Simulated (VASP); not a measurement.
Input of a VASP 6.6.1 run:

Contents of INCAR:

```
PREC = Accurate
ENCUT = 520
EDIFF = 1E-6
ISMEAR = 0
SIGMA = 0.02
LREAL = F
LASPH = T
NELM = 100
ALGO = Fast
ISIF = 2
LWAVE = F
LCHARG = F
LDIPOL = T
IDIPOL = 3
DIPOL = 0.5 0.5 0.500
GGA = PE
IVDW = 12
NBANDS = 15
```

Contents of KPOINTS:

```
regular mesh
0
Gamma
  9 9 1
```

POSCAR

```
MgCl2
1.0
    3.5859982887      0.0000000000      0.0000000000
   -1.7929991444      3.0446721725      0.0000000000
    0.0000000000      0.0000000000     32.0000000000
Mg Cl
1 2
Direct
   -0.0005535470     -0.0011070940      0.5000000000
    0.3336101068      0.6672202137      0.5479847361
    0.3336101068      0.6672202137      0.4520152639
```

Potentials or basis: VASP PAW PBE potentials, release 64 (Mg, Cl).

The run is started by

```console
$ cat potpaw_PBE.64/Mg/POTCAR potpaw_PBE.64/Cl/POTCAR > POTCAR
$ mpirun -np 1 vasp_std > vasp.out
```

Q: Estimate the largest force.

A: 0.018 eV/Å.

Q: What does it give for the band gap on the k mesh?

A: 4.79 eV, direct.

Q: Estimate the dispersion energy per atom.

A: -0.171 eV.

Forces on the atoms (eV/Å):
```
Mg   0.000 -0.008  0.000
Cl   0.000  0.004 -0.017
Cl   0.000  0.004  0.017
```

The PBE+D3(BJ) single point behind this (3 atoms in its input) took 2.3 min of wall time on one MPI rank of Intel Xeon 6975P-C (Granite Rapids). The host was shared with other jobs, which can slow a run.
